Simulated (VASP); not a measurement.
# ZnP (Pm-3m) in VASP: settings compared, part 2 of 2

VASP 6.6.1. Earlier steps stand in the parts before.

### 4 Band structure, r2SCAN

The input, INCAR:

```
SYSTEM = ZnP
ALGO = Normal
EDIFF = 1E-6
ENCUT = 520
ISIF = 2
ISMEAR = -1
LASPH = .TRUE.
LCHARG = .FALSE.
LMIXTAU = .TRUE.
LREAL = .FALSE.
LWAVE = .FALSE.
METAGGA = R2SCAN
NBANDS = 16
NELM = 80
PREC = Accurate
SIGMA = 0.05
```

The input, KPOINTS:

```
k-points
0
G
  8 8 8
  0 0 0
```

The input, POSCAR:

```
ZnP
1.0
    3.4193851600      0.0000000000      0.0000000000
    0.0000000000      3.4193851600      0.0000000000
    0.0000000000      0.0000000000      3.4193851600
Zn P
1 1
Direct
    0.0000000000      0.0000000000      0.0000000000
    0.5000000000      0.5000000000      0.5000000000
```

The input, KPOINTS_OPT:

```
path GXMGRX,MR
15
line-mode
reciprocal
 0.0000000000  0.0000000000  0.0000000000  G
 0.0000000000  0.5000000000  0.0000000000  X

 0.0000000000  0.5000000000  0.0000000000  X
 0.5000000000  0.5000000000  0.0000000000  M

 0.5000000000  0.5000000000  0.0000000000  M
 0.0000000000  0.0000000000  0.0000000000  G

 0.0000000000  0.0000000000  0.0000000000  G
 0.5000000000  0.5000000000  0.5000000000  R

 0.5000000000  0.5000000000  0.5000000000  R
 0.0000000000  0.5000000000  0.0000000000  X

 0.5000000000  0.5000000000  0.0000000000  M
 0.5000000000  0.5000000000  0.5000000000  R
```

Command:

```bash
> cat potpaw_PBE.64/Zn/POTCAR potpaw_PBE.64/P/POTCAR > POTCAR
> mpirun -np 1 vasp_std > vasp.out
```

Run time: 1.7 min. Hardware: 1 thread of Intel Xeon Platinum 8488C (Sapphire Rapids), shared host; peak memory 0.18 GiB.

Results (log left out):

```
Free energy             : -16.3777 eV
Pressure                : -13.4 GPa
Band gap along the path : none (metal or under the smearing width)
```

Levels at the corners of the path, in eV from the Fermi level:
```tsv
point	band 5	band 6	band 7	band 8	band 9	band 10	band 11	band 12	band 13	band 14
Γ	-7.10	-7.10	-0.23	-0.23	-0.23	0.07	5.88	5.88	11.42	11.42
X	-7.22	-7.08	-6.04	1.18	1.18	4.37	4.74	6.59	6.59	7.42
X	-7.22	-7.08	-6.04	1.18	1.18	4.37	4.74	6.59	6.59	7.42
M	-7.01	-6.71	-4.16	-4.16	-1.87	1.67	8.44	8.44	8.99	10.11
M	-7.01	-6.71	-4.16	-4.16	-1.87	1.67	8.44	8.44	8.99	10.11
Γ	-7.10	-7.10	-0.23	-0.23	-0.23	0.07	5.88	5.88	11.42	11.42
Γ	-7.10	-7.10	-0.23	-0.23	-0.23	0.07	5.88	5.88	11.42	11.42
R	-7.00	-7.00	-1.88	-1.88	-1.88	1.30	1.42	1.42	1.42	18.45
R	-7.00	-7.00	-1.88	-1.88	-1.88	1.30	1.42	1.42	1.42	18.45
X	-7.22	-7.08	-6.04	1.18	1.18	4.37	4.74	6.59	6.59	7.42
M	-7.01	-6.71	-4.16	-4.16	-1.87	1.67	8.44	8.44	8.99	10.11
R	-7.00	-7.00	-1.88	-1.88	-1.88	1.30	1.42	1.42	1.42	18.45
```

Caveat: the PAW data sets were made with another functional, which shifts forces and pressure a little.

### 5 Band structure, SCAN

Edit INCAR of step 4 so:

```diff
@@ -11,3 +11,3 @@
 LWAVE = .FALSE.
-METAGGA = R2SCAN
+METAGGA = SCAN
 NBANDS = 16
```

KPOINTS is that of step 4.

POSCAR is that of step 4.

KPOINTS_OPT is that of step 4.

Potentials or basis: VASP PAW PBE potentials, release 64 (Zn, P).

Command:

```bash
> cat potpaw_PBE.64/Zn/POTCAR potpaw_PBE.64/P/POTCAR > POTCAR
> mpirun -np 1 vasp_std > vasp.out
```

OUTCAR:

```text
SYSTEM = ZnP
   EDIFF = 1E-6
   ENCUT = 520
   ISIF = 2
   ISMEAR = -1
   LASPH = .TRUE.
   LREAL = .FALSE.
   METAGGA = SCAN
   NELM = 80
   PREC = Accurate

 ion  position               nearest neighbor table
   1  0.000  0.000  0.000-   2 2.96   2 2.96   2 2.96   2 2.96   2 2.96   2 2.96   2 2.96   2 2.96

   2  0.500  0.500  0.500-   1 2.96   1 2.96   1 2.96   1 2.96   1 2.96   1 2.96   1 2.96   1 2.96

  LATTYP: Found a simple cubic cell.
 ALAT       =     3.4193851600

  Lattice vectors:

 A1 = (   3.4193851600,   0.0000000000,   0.0000000000)
 A2 = (   0.0000000000,   3.4193851600,   0.0000000000)
 A3 = (   0.0000000000,   0.0000000000,   3.4193851600)

Analysis of symmetry for initial positions (statically):
=====================================================================
 Subroutine PRICEL returns:
 Original cell was already a primitive cell.

 Routine SETGRP: Setting up the symmetry group for a
 simple cubic supercell.

 Subroutine GETGRP returns: Found 48 space group operations
 (whereof 48 operations were pure point group operations)
 out of a pool of 48 trial point group operations.

[... 157 lines left out ...]
  ext. energy  EPLUGINS =         0.00000000
  ---------------------------------------------------
  free energy    TOTEN  =       -22.28241676 eV

  energy without entropy =      -22.27304254  energy(sigma->0) =      -22.27772965

 E-fermi :   3.3012     XC(G=0): -10.7972

 val. band max:        3.2944321350   @ k =   0.0000   0.0000   0.0000
 cond. band min:       3.3242774307   @ k =   0.3750   0.3750   0.0000
 fundamental gap:      0.0298452956
 Fermi energy:         3.3011527478

 k-point     1 :       0.0000    0.0000    0.0000
  band No.  band energies     occupation
      1      -9.0170      2.00000
      2      -3.9850      2.00000
      3      -3.9850      2.00000
      4      -3.7486      2.00000
      5      -3.7486      2.00000
      6      -3.7486      2.00000
[... 433 lines left out ...]
      3      -3.8908      2.00000
      4      -3.8524      2.00000
      5      -3.6962      2.00000
      6      -3.5358      2.00000
[... 8 lines left out ...]
     15      15.5688      0.00000
     16      15.9913      0.00000

 [... further k-points ...]
[... 5 lines left out ...]
  --------------------------------------------------------------------------------------
  -------------------------------------------------------------------------------------
  Total       -3.4744958     -3.4744958     -3.4744958      0.0000000      0.0000000     -0.0000000
  in kB     -139.2381679   -139.2381679   -139.2381679      0.0000000      0.0000000     -0.0000000
  external PRESSURE =    -139.2381679 kB  Pullay stress =       0.0000000 kB

 VOLUME and BASIS-vectors are now :
 -----------------------------------------------------------------------------
  energy-cutoff  :      520.00
  volume of cell :       39.98
      direct lattice vectors                 reciprocal lattice vectors
     3.419385160  0.000000000  0.000000000     0.292450237  0.000000000  0.000000000
     0.000000000  3.419385160  0.000000000     0.000000000  0.292450237  0.000000000
     0.000000000  0.000000000  3.419385160     0.000000000  0.000000000  0.292450237

 POSITION                                       TOTAL-FORCE (eV/Angst)
 -----------------------------------------------------------------------------------
      0.00000      0.00000      0.00000         0.000000      0.000000      0.000000
      1.70969      1.70969      1.70969         0.000000      0.000000      0.000000
 -----------------------------------------------------------------------------------
    total drift:                               -0.000000      0.000000     -0.000000

  FREE ENERGIE OF THE ION-ELECTRON SYSTEM (eV)
  ---------------------------------------------------
  free  energy   TOTEN  =       -22.2824167591 eV

  energy  without entropy=      -22.2730425396  energy(sigma->0) =      -22.27772965
```

stdout:

```text
POSCAR found type information on POSCAR ZnP
 POSCAR found :  2 types and       2 ions
 scaLAPACK will be used
 -----------------------------------------------------------------------------
|                                                                             |
|                                                                             |
|     You enforced a specific xc type in the INCAR file but a different       |
|     I HOPE YOU KNOW WHAT YOU ARE DOING!                                     |
|                                                                             |
 -----------------------------------------------------------------------------

 LDA part: xc-table for (None), standard interpolation
 POSCAR, INCAR and KPOINTS ok, starting setup
 FFT: planning ... GRIDC
 FFT: planning ... GRID_SOFT
 FFT: planning ... GRID
 WAVECAR not read
 entering main loop
 Start KPOINTS_OPT (optional k-point list driver)
k-point batch [1-35\90]
k-point batch [36-70\90]
k-point batch [71-90\90]
```

Wall time 1.8 min (1 thread of Intel Xeon Platinum 8488C (Sapphire Rapids), shared host); peak memory 0.19 GiB.

Results:

```
Free energy             : -22.2824 eV
Pressure                : -13.9 GPa
Band gap along the path : none (metal or under the smearing width)
```

Levels at the corners of the path, in eV from the Fermi level:
| point | band 6 | band 7 | band 8 | band 9 | band 10 | band 11 | band 12 | band 13 |
| --- | --- | --- | --- | --- | --- | --- | --- | --- |
| Γ | -7.05 | -0.21 | -0.21 | -0.21 | -0.01 | 5.87 | 5.87 | 11.36 |
| X | -7.04 | -6.03 | 1.19 | 1.19 | 4.29 | 4.70 | 6.59 | 6.59 |
| X | -7.04 | -6.03 | 1.19 | 1.19 | 4.29 | 4.70 | 6.59 | 6.59 |
| M | -6.68 | -4.16 | -4.16 | -1.90 | 1.69 | 8.37 | 8.37 | 8.97 |
| M | -6.68 | -4.16 | -4.16 | -1.90 | 1.69 | 8.37 | 8.37 | 8.97 |
| Γ | -7.05 | -0.21 | -0.21 | -0.21 | -0.01 | 5.87 | 5.87 | 11.36 |
| Γ | -7.05 | -0.21 | -0.21 | -0.21 | -0.01 | 5.87 | 5.87 | 11.36 |
| R | -6.96 | -1.86 | -1.86 | -1.86 | 1.26 | 1.39 | 1.39 | 1.39 |
| R | -6.96 | -1.86 | -1.86 | -1.86 | 1.26 | 1.39 | 1.39 | 1.39 |
| X | -7.04 | -6.03 | 1.19 | 1.19 | 4.29 | 4.70 | 6.59 | 6.59 |
| M | -6.68 | -4.16 | -4.16 | -1.90 | 1.69 | 8.37 | 8.37 | 8.97 |
| R | -6.96 | -1.86 | -1.86 | -1.86 | 1.26 | 1.39 | 1.39 | 1.39 |

Caveat: the PAW data sets were made with another functional, which shifts forces and pressure a little.

### 6 For comparison

An earlier run on the cell as given: functional PBE; potentials or basis VASP PAW PBE potentials, release 64 (Zn, P); cutoff 520 eV; k mesh 8 × 8 × 8; occupations fermi-dirac, width 0.05 eV; no spin polarisation.

* Pressure: -11.8 GPa
* Band gap on the k mesh: none (metal or under the smearing width)

### 7 Summary

```tsv
task	level	pressure (GPa)
band structure	AM05	-14.9
band structure	PW91	-11.6
band structure	r2SCAN	-13.4
band structure	SCAN	-13.9
single point	PBE	-11.8
```

Alike in all rows: potentials or basis VASP PAW PBE potentials, release 64 (Zn, P); no spin polarisation; cell as given; k mesh 8 × 8 × 8; cutoff (eV) 520; smearing fermi-dirac 0.05 eV.

The pressure there spans -14.9 GPa (AM05) to -11.6 GPa (PW91); a positive pressure means that this level wants a larger cell, a negative one a smaller.

Caveats: the PAW data sets were made with another functional, which shifts forces and pressure a little (some runs).

Total energies depend on the potentials used, so only differences within one code and one set of settings carry meaning.
